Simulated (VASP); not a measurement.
Method: PBEsol GGA, VASP's PBE PAW potentials (set 64) (plane waves; VASP).

VASP ran on this input.

### INCAR
```
# general
SYSTEM   =  InSb
PREC     =  Accurate
ENCUT    =  400
LREAL    =  F
LASPH    =  T
ICHARG   =  11

# electronic loop
EDIFF    =  1E-7   # SCF stop (eV)
NELM     =  100
ALGO     =  Normal   # blocked Davidson
LMAXMIX  =  4

# smearing
ISMEAR   =  0   # Gaussian
SIGMA    =  0.05   # width (eV)

# functional
GGA      =  PS   # PBEsol

# output
LWAVE    =  F
LCHARG   =  F
LORBIT   =  11
```

POSCAR:
```
InSb
1
    0.0000000000     3.2592916502     3.2592916502
    3.2592916502     0.0000000000     3.2592916502
    3.2592916502     3.2592916502     0.0000000000
Sb In
1 1
Direct
  0.2500000000   0.2500000000   0.2500000000
  0.0000000000   0.0000000000   0.0000000000
```

### KPOINTS
```
k-points along high-symmetry lines
15
Line-mode
Reciprocal
  0.000000   0.000000   0.000000 ! GAMMA
 -0.500000  -0.500000   0.000000 ! X

 -0.500000  -0.500000   0.000000 ! X
 -0.375000  -0.375000   0.250000 ! U

 -0.375000   0.000000   0.375000 ! K
  0.000000   0.000000   0.000000 ! GAMMA

  0.000000   0.000000   0.000000 ! GAMMA
  0.000000   0.000000   0.500000 ! L

  0.000000   0.000000   0.500000 ! L
 -0.500000  -0.250000   0.250000 ! W

 -0.500000  -0.250000   0.250000 ! W
 -0.500000  -0.500000   0.000000 ! X
```

POTCAR, in this order: Sb In_d (PBE.64 set). Program: vasp_std. Read from the step before: CHGCAR.

The resulting files:

File OUTCAR:
```
 ion  position               nearest neighbor table
   1  0.250  0.250  0.250-   2 2.82   2 2.82   2 2.82   2 2.82
   2  0.000  0.000  0.000-   1 2.82   1 2.82   1 2.82   1 2.82
  LATTYP: Found a face centered cubic cell.
 ALAT       =     6.5185833004
 Subroutine PRICEL returns:
 Original cell was already a primitive cell.
 Subroutine GETGRP returns: Found 24 space group operations
The static configuration has the point symmetry T_d .
The dynamic configuration has the point symmetry T_d .
 Subroutine INISYM returns: Found 24 space group operations
   k-points           NKPTS =     90   k-points in BZ     NKDIM =     90   number of bands    NBANDS=     13
   number of dos      NEDOS =    301   number of ions     NIONS =      2
   total plane-waves  NPLWV =  27000
   dimension x,y,z NGX =    30 NGY =   30 NGZ =   30
   dimension x,y,z NGXF=    60 NGYF=   60 NGZF=   60
   ions per type =               1   1
   PREC   = accura    normal or accurate (medium, high low for compatibility)
   ISTART =      0    job   : 0-new  1-cont  2-samecut
   ICHARG =     11    charge: 1-file 2-atom 10-const
   ISPIN  =      1    spin polarized calculation?
   LNONCOLLINEAR =      F non collinear calculations
   LSORBIT =      F    spin-orbit coupling
   INIWAV =      1    electr: 0-lowe 1-rand  2-diag
   ENCUT  =  400.0 eV  29.40 Ry    5.42 a.u.   7.52  7.52  7.52*2*pi/ulx,y,z
   NELM   =    100;   NELMIN=  2; NELMDL= -5     # of ELM steps
   EDIFF  = 0.1E-06   stopping-criterion for ELM
   LREAL  =      F    real-space projection
   NLSPLINE    = F    spline interpolate recip. space projectors
   LMAXMIX     =    4 max onsite mixed and CHGCAR
   VOSKOWN=      0    Vosko Wilk Nusair interpolation
   EDIFFG = 0.1E-05   stopping-criterion for IOM
   NSW    =      0    number of steps for IOM
   NBLOCK =      1;   KBLOCK =      1    inner block; outer block
   IBRION =     -1    ionic relax: 0-MD 1-quasi-New 2-CG
   NFREE  =      0    steps in history (QN), initial steepest desc. (CG)
   ISIF   =      2    stress and relaxation
   ISYM   =      2    0-nonsym 1-usesym 2-fastsym
   TEIN   =    0.0    initial temperature
   TEBEG  =    0.0;   TEEND  =   0.0 temperature during run
   SMASS  =  -3.00    Nose mass-parameter (am)
   PSTRESS=    0.0 pullay stress
   NELECT =      18.0000    total number of electrons
   EFERMI =   0.00;   METHOD = LEGACY
   ISMEAR =     0;   SIGMA  =   0.05  broadening in eV -4-tet -1-fermi 0-gaus
   IALGO  =     38    algorithm
   LDIAG  =      T    sub-space diagonalisation (order eigenvalues)
   IMIX   =      4    mixing-type and parameters
     AMIX     =   0.40;   BMIX     =  1.00
     AMIX_MAG =   1.60;   BMIX_MAG =  1.00
     AMIN     =   0.10
   GGA     = PS    functional components
   VOSKOWN =     0    Vosko Wilk Nusair interpolation
   LHFCALC =     F    Hartree Fock is set to
   LHFONE  =     F    Hartree Fock one center treatment
   AEXX    =    0.0000 exact exchange contribution
   IVDW    =     0    specifies the selected vdW correction
   LEPSILON=     F    determine dielectric tensor
   LRPA    =     F    only Hartree local field effects (RPA)
  energy-cutoff  :      400.00
  volume of cell :       69.25
      direct lattice vectors                 reciprocal lattice vectors
     0.000000000  3.259291650  3.259291650    -0.153407566  0.153407566  0.153407566
     3.259291650  0.000000000  3.259291650     0.153407566 -0.153407566  0.153407566
     3.259291650  3.259291650  0.000000000     0.153407566  0.153407566 -0.153407566
 k-point     1 :   0.0000 0.0000 0.0000  plane waves:    1243
 k-point     2 :  -0.0357-0.0357 0.0000  plane waves:    1243
 k-point     3 :  -0.0714-0.0714 0.0000  plane waves:    1251
 k-point     4 :  -0.1071-0.1071 0.0000  plane waves:    1271
 k-point     5 :  -0.1429-0.1429 0.0000  plane waves:    1275
 k-point     6 :  -0.1786-0.1786 0.0000  plane waves:    1283
 k-point     7 :  -0.2143-0.2143 0.0000  plane waves:    1283
 k-point     8 :  -0.2500-0.2500 0.0000  plane waves:    1283
 k-point     9 :  -0.2857-0.2857 0.0000  plane waves:    1267
 k-point    10 :  -0.3214-0.3214 0.0000  plane waves:    1266
...
```

OSZICAR:
```
       N       E                     dE             d eps       ncg     rms          rms(c)
DAV:   1     0.102241544640E+03    0.10224E+03   -0.70013E+03  2348   0.113E+03
DAV:   2     0.476847842805E+00   -0.10176E+03   -0.99473E+02  2465   0.280E+02
DAV:   3    -0.624211161456E+01   -0.67190E+01   -0.66427E+01  3010   0.822E+01
DAV:   4    -0.642372477036E+01   -0.18161E+00   -0.18133E+00  2984   0.159E+01
DAV:   5    -0.643089898617E+01   -0.71742E-02   -0.71738E-02  3294   0.247E+00
DAV:   6    -0.643109436797E+01   -0.19538E-03   -0.19538E-03  3089   0.379E-01
DAV:   7    -0.643110008043E+01   -0.57125E-05   -0.57123E-05  3318   0.608E-02
DAV:   8    -0.643110017955E+01   -0.99116E-07   -0.98991E-07  3008   0.859E-03
   1 F= -.64311002E+01 E0= -.64295743E+01  d E =-.305173E-02
```

**OUTCAR**
```
 val. band max:        4.7709387766   @ k =   0.0000   0.0000   0.0000

 cond. band min:       5.0310169560   @ k =   0.0000   0.0000   0.0357



 k-point     1 :       0.0000    0.0000    0.0000
  band No.  band energies     occupation
      1      -9.7306      2.00000
      2      -9.7306      2.00000
      3      -9.7306      2.00000
      4      -9.6490      2.00000
      5      -9.6490      2.00000
      6      -5.8632      2.00000
      7       4.4067      2.00000
      8       4.7709      1.44881
      9       4.7709      1.44881
     10       4.7709      1.44880
     11       7.7044      0.00000
     12       7.7044      0.00000
     13       7.7044      0.00000

 k-point     2 :      -0.0357   -0.0357    0.0000
  band No.  band energies     occupation
      1      -9.7317      2.00000
      2      -9.7301      2.00000
      3      -9.7301      2.00000
      4      -9.6492      2.00000
      5      -9.6489      2.00000
      6      -5.8480      2.00000
      7       4.0404      2.00000
      8       4.7140      1.97265
      9       4.7140      1.97265
     10       5.1319      0.00000
     11       7.6413      0.00000
     12       7.7802      0.00000
     13       7.7802      0.00000

 k-point     3 :      -0.0714   -0.0714    0.0000
  band No.  band energies     occupation
      1      -9.7348      2.00000
      2      -9.7286      2.00000
      3      -9.7286      2.00000
      4      -9.6497      2.00000
      5      -9.6486      2.00000
      6      -5.8023      2.00000
      7       3.5391      2.00000
      8       4.5598      2.00000
      9       4.5598      2.00000
     10       5.6125      0.00000
     11       7.4802      0.00000
     12       7.9910      0.00000
     13       7.9910      0.00000

 k-point     4 :      -0.1071   -0.1071    0.0000
  band No.  band energies     occupation
      1      -9.7399      2.00000
      2      -9.7262      2.00000
      3      -9.7262      2.00000
      4      -9.6506      2.00000
...
```

The two band edges printed above don't bound a gap: at Γ, bands 8 to 10 are degenerate at 4.7709 eV and partly filled, and 18 electrons fill only nine bands, so the gap is zero here. PBEsol puts the s-like conduction state (band 7 at Γ) below the p-like valence top, while real InSb is a narrow-gap semiconductor.

The density is held fixed in this step, so its total energy and stress have no physical meaning. Unless said otherwise, spin-orbit coupling is left out, though it shifts the bands of the heavy elements here.

The structure comes from a measured InSb entry (F-43m) of the Crystallography Open Database, whose conditions weren't checked. It was relaxed first.
